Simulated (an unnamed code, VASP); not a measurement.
## Cross-check of Li3Cr between VASP and the unnamed code

One calculation is typed for both programs; each brings its own data sets. How far apart do they land? The two relaxations start from unlike cells of this crystal (the structure described is the unnamed code's start), so only their ends are compared.

Calculated with the unnamed code; plane waves, with VASP 6.6.1 beside it; PBEsol.

## (1) Starting point

Symmetry: Pm-3m, No. 221, cubic system. Conventional cell: a = 3.932 Å, b = 3.932 Å, c = 3.932 Å, α = 90.00°, β = 90.00°, γ = 90.00°. Nearest to Cr lie 12 Li at 2.78 Å. Li has 8 Li at 2.78 Å and 4 Cr at 2.78 Å nearest. Farther neighbours are not listed.

## (2) the unnamed code: relaxation of cell and atoms, PBEsol

The unnamed code runs on its PAW soft_1 files.

The relaxed volume is the usual yardstick between codes: in a stiff, nearly cubic crystal its relative difference is about their pressure difference at one cell divided by the bulk modulus.

input.yaml reads:

```yaml
crystal:
  lattice:
    - [3.932, 0.0, 0.0]
    - [0.0, 3.932, 0.0]
    - [0.0, 0.0, 3.932]
  atoms:
    - { symbol: Cr, position: [0.0, 0.0, 0.0], spin: 3.0 }
    - { symbol: Li, position: [0.5, 0.5, 0.0] }
    - { symbol: Li, position: [0.5, 0.0, 0.5] }
    - { symbol: Li, position: [0.0, 0.5, 0.5] }
magnetization:
  spin_polarized: true
kpoints:
  mp_grid: { grid: [7, 7, 7] }
scf:
  occupations: { method: fermi_dirac, width: 0.05 }
hamiltonian:
  xc: pbesol
  pseudopotentials: { kind: paw, paw: { folder: soft_1 }, xc_functional: pbe }
relax:
  f_tol: 0.015
  max_steps: 70
  cell: {}
output:
  forces: true
  stress: true
```

Command:

```console
dft run input.yaml --threads 4 --pin off --max-ram 8192MiB --backend cpu --events-out ev --progress --plain --runs-dir out
```

Numbers of over 12 decimals in the logs are rounded to 6 here.

Output:

```text
Engine: dft, x86_64-unknown-linux-gnu
Pseudopotentials: kind: paw
Pseudopotential: Cr, paw, valence charge 14, recommended cutoff 420 eV (normal), soft_1/Cr.paw
Pseudopotential: Li, paw, valence charge 3, recommended cutoff 420 eV (normal), soft_1/Li.paw
Functional definition: PBEsol
  exchange = pbesol_x
  correlation = pbesol_c
Crystal: 4 atoms, lattice volume = 60.791 Å³
Basis set: ecut = 420 eV, 1213 PW (Γ), exchange–correlation on 54×54×54 points (8 copies of the dense FFT grid, shifted against one another)
Bands: 17, of which v1, the nominal top of the filled ones, is band 12 counted from 1 (11 counted from 0)
Symmetry: 48 space group operations
Space group: Pm-3m (ITA 221), of the structure as read, at distance tolerance 3.9e-5 Å
Magnetic group: BNS 221.92 (UNI 1594), of the structure as read, at distance tolerance 3.9e-5 Å
k-points: 20 of 343
Non-local potential: Cr, projectors of the file, l = 0: 3, l = 1: 2, l = 2: 3, l = 3: 1
Non-local potential: Li, projectors of the file, l = 0: 3, l = 1: 2, l = 2: 1
PAW form: soft (Blöchl's): semilocal exchange-correlation on the pseudo side does not see the compensation charge
PAW frozen core: Cr, regenerated for the run's functional, and the local potential with it (the file was generated under x = pbe(κ = 0.804, μ = 0.219515), c = pbe(β = 0.066725))
PAW one-centre angular grid: Cr, 590 points (default); XC on 64 Gauss nodes
PAW one-centre angular grid: Li, 110 points (default); XC on 64 Gauss nodes
Initial density: superposition of atomic densities (chi_scale 0.1, normalization cell, long waves kept (reshape's long-wave potential 0.00 eV rms))
Starting moments: Σ|m| = 3 μB on 1 of 4 sites
Initial wavefunctions: pseudopotential atomic-orbital guess
Functional: x = pbesol(κ = 0.804, μ = 0.123457), c = pbesol(β = 0.046)
SCF iter   1: F=—  HF=-3955.843930 eV  |F-HF|=—  |Δ(HF+E_count)|=         —  Δρ=6.50e-2 (↑6.50e-2 ↓5.59e-2)  dr2=1.22e1  dr2_m=4.51e-2  M=3.401 μB ∫|m|=3.469 μB  β_m=0.30  ethr=3.10e-3  ⟨swp⟩=3.4  Hψ=2717  notcnv=0
Mixer restart at iter 1: flushing history
preconditioner: auto → Kerker (q_TF=auto, 2.320 Å⁻¹)  [metal: Δε(μ)=0.015 eV  Ē_g=3.762 eV  σ=0.050 eV  W_gap=0.07  n_scr=18 (ndim 8)  ℏωp=14.3 eV  f_vac=0.000  D(μ)=4.64/eV (n_scr^D=56)]
spin=Collinear: Kerker preconditioning applied to the charge; magnetization (m = ρ↑ − ρ↓) channel mixes plain (no charge-response kernel on spin).
SCF iter   2: F=—  HF=-3955.847190 eV  |F-HF|=—  |Δ(HF+E_count)|=   3.26e-3  Δρ=3.38e-2 (↑1.51e-2 ↓3.38e-2)  dr2=1.91e0  dr2_m=1.57e-1  M=3.466 μB ∫|m|=3.578 μB  β_m=0.37  ethr=3.10e-3  ⟨swp⟩=2.7  Hψ=1718  notcnv=0  defer=7
SCF iter   3: F=—  HF=-3955.672103 eV  |F-HF|=—  |Δ(HF+E_count)|=   1.75e-1  Δρ=2.52e-2 (↑2.52e-2 ↓2.20e-2)  dr2=2.27e-1  dr2_m=2.59e-1  M=3.676 μB ∫|m|=3.841 μB  β_m=0.40  ethr=3.10e-3  ⟨swp⟩=2.2  Hψ=1172  notcnv=0  defer=7
SCF iter   4: F=—  HF=-3956.103999 eV  |F-HF|=—  |Δ(HF+E_count)|=         —  Δρ=4.12e-2 (↑4.12e-2 ↓2.29e-2)  dr2=1.78e-1  dr2_m=5.58e-1  M=4.549 μB ∫|m|=4.774 μB  β_m=0.68  ethr=9.86e-4  ⟨swp⟩=2.5  Hψ=1244  notcnv=0  defer=7
Mixer restart at iter 4: flushing history
SCF iter   5: F=—  HF=-3956.090386 eV  |F-HF|=—  |Δ(HF+E_count)|=   1.36e-2  Δρ=7.88e-3 (↑3.69e-3 ↓7.88e-3)  dr2=3.42e-2  dr2_m=1.23e-2  M=4.545 μB ∫|m|=4.782 μB  β_m=0.70  ethr=7.73e-4  ⟨swp⟩=2.5  Hψ=1443  notcnv=0  defer=7
SCF iter   6: F=—  HF=-3956.088474 eV  |F-HF|=—  |Δ(HF+E_count)|=   1.91e-3  Δρ=1.18e-2 (↑1.18e-2 ↓3.59e-3)  dr2=4.57e-2  dr2_m=3.02e-2  M=4.699 μB ∫|m|=4.943 μB  β_m=0.66  ethr=1.49e-4  ⟨swp⟩=2.4  Hψ=1515  notcnv=0  defer=10
SCF iter   7: F=—  HF=-3956.087786 eV  |F-HF|=—  |Δ(HF+E_count)|=   6.88e-4  Δρ=9.30e-4 (↑7.57e-4 ↓9.30e-4)  dr2=7.47e-4  dr2_m=2.79e-4  M=4.719 μB ∫|m|=4.967 μB  β_m=0.83  ethr=1.49e-4  ⟨swp⟩=2.2  Hψ=1217  notcnv=0  defer=11
SCF iter   8: F=—  HF=-3956.089318 eV  |F-HF|=—  |Δ(HF+E_count)|=   1.53e-3  Δρ=4.52e-4 (↑4.52e-4 ↓2.72e-4)  dr2=2.37e-4  dr2_m=3.40e-5  M=4.766 μB ∫|m|=5.014 μB  β_m=0.92  ethr=3.25e-6  ⟨swp⟩=2.0  Hψ=909  notcnv=0  defer=11
SCF iter   9: F=—  HF=-3956.089448 eV  |F-HF|=—  |Δ(HF+E_count)|=   1.30e-4  Δρ=1.07e-4 (↑1.07e-4 ↓9.43e-5)  dr2=1.55e-5  dr2_m=3.64e-6  M=4.783 μB ∫|m|=5.030 μB  β_m=0.96  ethr=1.03e-6  ⟨swp⟩=2.0  Hψ=886  notcnv=0  defer=11
SCF iter  10: F=—  HF=-3956.089469 eV  |F-HF|=—  |Δ(HF+E_count)|=   2.15e-5  Δρ=3.45e-5 (↑3.45e-5 ↓1.39e-5)  dr2=1.78e-6  dr2_m=7.34e-8  M=4.789 μB ∫|m|=5.035 μB  β_m=0.98  ethr=6.75e-8  ⟨swp⟩=2.0  Hψ=858  notcnv=0  defer=11
SCF iter  11: F=—  HF=-3956.089469 eV  |F-HF|=—  |Δ(HF+E_count)|=   1.50e-7  Δρ=1.09e-5 (↑1.09e-5 ↓4.67e-6)  dr2=7.54e-8  dr2_m=2.81e-8  M=4.789 μB ∫|m|=5.035 μB  β_m=0.99  ethr=7.72e-9  ⟨swp⟩=1.9  Hψ=849  notcnv=0  defer=11
[...]
SCF iter   9: F=—  HF=-3956.243757 eV  |F-HF|=—  |Δ(HF+E_count)|=  1.39e-10  Δρ=1.59e-6 (↑1.44e-6 ↓1.59e-6)  dr2=5.90e-9  dr2_m=3.44e-10  M=4.918 μB ∫|m|=5.172 μB  β_m=0.96  ethr=1.37e-12  ⟨swp⟩=1.0  Hψ=682  notcnv=0
SCF iter  10: F=—  HF=-3956.243757 eV  |F-HF|=—  |Δ(HF+E_count)|=   1.13e-9  Δρ=1.73e-6 (↑1.55e-6 ↓1.73e-6)  dr2=6.82e-9  dr2_m=3.98e-10  M=4.918 μB ∫|m|=5.172 μB  β_m=0.65  ethr=1.37e-12  ⟨swp⟩=1.5  Hψ=719  notcnv=0
SCF iter  11: F=—  HF=-3956.243757 eV  |F-HF|=—  |Δ(HF+E_count)|=   6.69e-9  Δρ=2.60e-7 (↑2.41e-7 ↓2.60e-7)  dr2=1.62e-10  dr2_m=1.14e-11  M=4.918 μB ∫|m|=5.172 μB  β_m=0.82  ethr=1.37e-12  ⟨swp⟩=2.1  Hψ=1150  notcnv=0
SCF iter  12: F=—  HF=-3956.243757 eV  |F-HF|=—  |Δ(HF+E_count)|=  1.34e-10  Δρ=7.83e-8 (↑7.35e-8 ↓7.83e-8)  dr2=1.34e-11  dr2_m=1.27e-12  M=4.918 μB ∫|m|=5.172 μB  β_m=0.91  ethr=1.00e-12  ⟨swp⟩=2.0  Hψ=828  notcnv=0
SCF iter  13: F=-3956.243757 eV  HF=-3956.243757 eV  |F-HF|=2.73e-12  |Δ(HF+E_count)|=  1.18e-11  Δρ=2.49e-8 (↑2.31e-8 ↓2.49e-8)  dr2=1.42e-12  dr2_m=1.17e-13  M=4.918 μB ∫|m|=5.172 μB  ethr=1.00e-12  ⟨swp⟩=2.0  Hψ=1761  notcnv=0
SCF 5 converged in 13 iterations: F = -3956.243757 eV  dr2 = 1.42e-12
relax step   5: F+E_penalty+E_count = -3956.24375691 eV  Δ(F+E_penalty+E_count) = -1.624e-3 eV  max|allowed force component| = 6.208e-30 eV/Å  Δτ_max = 0.0000 Å  P = +0.060 GPa  Ω = 71.435 Å³  stress off target by 6.01e-2 GPa  SCF on the basis re-selected at this cell (its energy is not comparable with the rows above)  (13 SCF iters)
[...]
relax step   6: F+E_penalty+E_count = -3956.24378353 eV  Δ(F+E_penalty+E_count) = -2.662e-5 eV  max|allowed force component| = 8.944e-31 eV/Å  Δτ_max = 0.0000 Å  P = +0.003 GPa  Ω = 71.609 Å³  energy of the carried Pulay correction = -7.562e-6 eV  (7 SCF iters, dr2 threshold 9.04e-9 eV, accepted)
[...]
relax step   7: F+E_penalty+E_count = -3956.24378937 eV  Δ(F+E_penalty+E_count) = -5.840e-6 eV  max|allowed force component| = 1.150e-30 eV/Å  Δτ_max = 0.0000 Å  P = +0.003 GPa  Ω = 71.609 Å³  stress off target by 2.92e-3 GPa  SCF on the basis re-selected at this cell (its energy is not comparable with the rows above)  (4 SCF iters)
basis re-selected at this cell: Δ(F+E_penalty+E_count) = -5.840e-6 eV, ΔP = -0.000 GPa vs the last step (what re-selecting the basis moved, of the pressure what is left beyond the Pulay correction that the steps carried, after the strain that the cell walked since its last selection, with what the two solves' SCF thresholds leave and, on support functions, any second-order correction that the steps lacked; it is no m [...]
SCF converged after 4 iterations
Magnetization: 4.9189 μB (13.9595 up, 9.0405 down)
Absolute magnetization: 5.1703 μB (∫|ρ↑−ρ↓|, with the PAW one-centre terms)
Spin contamination: 0.1358 ħ² per cell (⟨S²⟩ above its minimum at these occupations)
Per-site moments (μB) at R_I (Å): [(4.112126, 1.211242), (0.061509, 1.211242), (0.061509, 1.211242), (0.061509, 1.211242)]
Free energy (F): -3956.243789 eV
Harris-Foulkes:  -3956.243789 eV  (|F-HF|=2.59e-11)
Internal energy: -3956.233775 eV  (E = F + TS)
E sigma→0 (E₀):  -3956.238782 eV
Entropy (-TS):   -0.010014 eV (-2.504 meV/atom)
Fermi energy:    3.947111 eV
--- Per-component energies (eV) ---
  E_band       = -588.692189
  E_kinetic    = 347.366310
  E_local      = -2553.710409  (includes V_loc(G=0)·N_el)
  E_nonlocal   = -5.143568
  E_hartree    = 1063.792444
  E_xc         = -136.301730
  E_vxc        = -174.485100  (∫ρ·V_xc dr)
  E_paw        = -1266.338218  (= ΣΔE_a)
  E_vpaw       = -330.306259  (= ΣTr[D̂ρ^β])
  E_aug_tail   = 0.001622  (compensation charges beyond the density's cutoff)
  E_ewald      = -1406.060225
  E_core_change = 0.160000  (= ΣΔE_core)
  E_smearing   = -0.010014  (= −TS)
  E_closure    = -0.000000  (closes the sum)
  Σ components = -3956.243789   (vs F -3956.243789, Δ=0.00e0)
--- Forces (eV/Å), atoms counted from 1 ---
  atom   1  Cr     0.00000000     0.00000000     0.00000000
  atom   2  Li     0.00000000     0.00000000     0.00000000
  atom   3  Li    -0.00000000     0.00000000    -0.00000000
  atom   4  Li    -0.00000000    -0.00000000    -0.00000000
  max |Σ_I F_I| component: 1.02e-30 eV/Å
--- Stress (GPa, compression-positive) ---
        0.002917       0.000000       0.000000
        0.000000       0.002917      -0.000000
        0.000000      -0.000000       0.002917
  P = ⅓ Tr σ = 0.0029 GPa (0.029 kbar)
--- Relaxed structure (5 steps of the walk, 5 accepted, 2 SCFs on fresh bases) ---
  F+E_penalty+E_count = -3956.24378937 eV   max|allowed force component| = 1.150e-30 eV/Å   (the final SCF, on the basis selected at the relaxed cell)
  cell:  # Å, volume = 71.6088 Å³
    - [4.152619, 0, 0]
    - [0, 4.152619, 0]
    - [0, 0, 4.152619]
  atoms:
    - { symbol: Cr, position: [0, 0, 0] }
    - { symbol: Li, position: [0.5, 0.5, 0] }
    - { symbol: Li, position: [0.5, 0, 0.5] }
    - { symbol: Li, position: [0, 0.5, 0.5] }
```

Run time: 12 s. Hardware: 4 threads of Intel Xeon Platinum 8259CL at 2.50GHz (Skylake/Cascade Lake), shared host; peak memory 0.42 GiB.

(Part 1 of 2 ends here.)

[Lines on the potential files, build, host, timing and source positions are cut from VASP's logs without a mark.]

[Logs are printed without paths, hosts, clocks, repeated set-up lines and the standing remarks that a program may print on its own settings, such as how far it seeks lower states.]

[Hosts, paths, dates, database ids (printed as entryN), source tags and the programs' standing remarks are cut or masked in the printed files.]

[VASP runs that did not converge can be left out without a line of their own.]
